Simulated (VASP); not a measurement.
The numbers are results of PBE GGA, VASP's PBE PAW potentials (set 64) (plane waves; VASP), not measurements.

The input files of a VASP run:

POSCAR:
```
NaBr
1.0
  0.0000000000   2.9850000000   2.9850000000
  2.9850000000   0.0000000000   2.9850000000
  2.9850000000   2.9850000000   0.0000000000
Na Br
1 1
Cart
  0.0000000000   0.0000000000   0.0000000000
  2.9850000000   2.9850000000   2.9850000000
```

**INCAR**
```
SYSTEM = NaBr
PREC = Accurate; ENCUT = 400; LREAL = .FALSE.
LASPH = .TRUE.
EDIFF = 1E-6; NELM = 100; ALGO = Normal
LMAXMIX = 4
ISMEAR = 2; SIGMA = 0.1
GGA = PE
ISIF = 2
LWAVE = .FALSE.; LCHARG = .FALSE.
```

File KPOINTS:
```
Regular mesh
0
Gamma
7 7 7
```

POTCAR, in this order: Na_pv Br (PBE.64 set). Program: vasp_std.

What will the output report for the number of irreducible k-points (NKPTS), number of bands (NBANDS), largest plane-wave count, number of space-group operations, FFT grid (NGX, NGY, NGZ)?

```
Item                                          Result
--------------------------------------  ------------
number of irreducible k-points (NKPTS)            20
number of bands (NBANDS)                          11
largest plane-wave count                         979
number of space-group operations                  48
FFT grid (NGX, NGY, NGZ)                28 × 28 × 28
```

The compound is NaBr in the rock salt structure. The cell was not relaxed at this level. The run is one of a series of settings (ISMEAR = 2, SIGMA = 0.1 against the base run), some of them coarse on purpose.
